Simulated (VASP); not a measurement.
Method: PBE GGA, VASP's PBE PAW potentials (set 64) (plane waves; VASP).

A VASP calculation is set up with these files.

### KPOINTS
```
K-points
0
G
 6 6 1
```

INCAR:
```
LASPH = .TRUE.
LREAL = .FALSE.
DIPOL = 0.5 0.5 0.5
ENCUT = 400   # plane-wave cut-off (eV)
ALGO = Normal   # blocked Davidson
IDIPOL = 3
SIGMA = 0.1   # width (eV)
LDIPOL = .TRUE.
EDIFF = 1E-6
NELMIN = 4
GGA = PE   # PBE
LCHARG = .FALSE.
ISMEAR = 1
LMAXMIX = 4   # l cut-off of mixed one-centre charges
SYSTEM = Pb(210) slab
LVHAR = .TRUE.
PREC = Normal
NELM = 100
LWAVE = .FALSE.
LORBIT = 11   # lm-projected
```

### POSCAR
```
Pb(210) slab
1
    6.1594032691     0.0000000000     0.0000000000
    4.1062688460     4.5909481217     0.0000000000
    0.0000000000     0.0000000000    26.4852734295
Pb
10
Direct
  0.1418603502   0.1418603502   0.3189956284
  0.4532148639   0.4532148639   0.3499063858
  0.7492332492   0.7492332492   0.3910417185
  0.0494454795   0.0494454795   0.4350770828
  0.3538048550   0.3538048550   0.4761687306
  0.6461951450   0.6461951450   0.5238312694
  0.9505545205   0.9505545205   0.5649229172
  0.2507667508   0.2507667508   0.6089582815
  0.5467851361   0.5467851361   0.6500936142
  0.8581396498   0.8581396498   0.6810043716
```

POTCAR, in this order: Pb_d (PBE.64 set). Program: vasp_std. Read from the step before: WAVECAR.

Question: What will the output report for the number of irreducible k-points (NKPTS), largest plane-wave count, number of space-group operations, FFT grid (NGX, NGY, NGZ)?

Answer: 
```json
{
 "number of irreducible k-points (NKPTS)": "13",
 "largest_plane_wave_count": "13638",
 "number_of_space_group_operations": "4",
 "FFT grid (NGX, NGY, NGZ)": "30 × 30 × 140"
}
```

The cell is a thin slab with vacuum, built from Pb (fcc): (210) face.
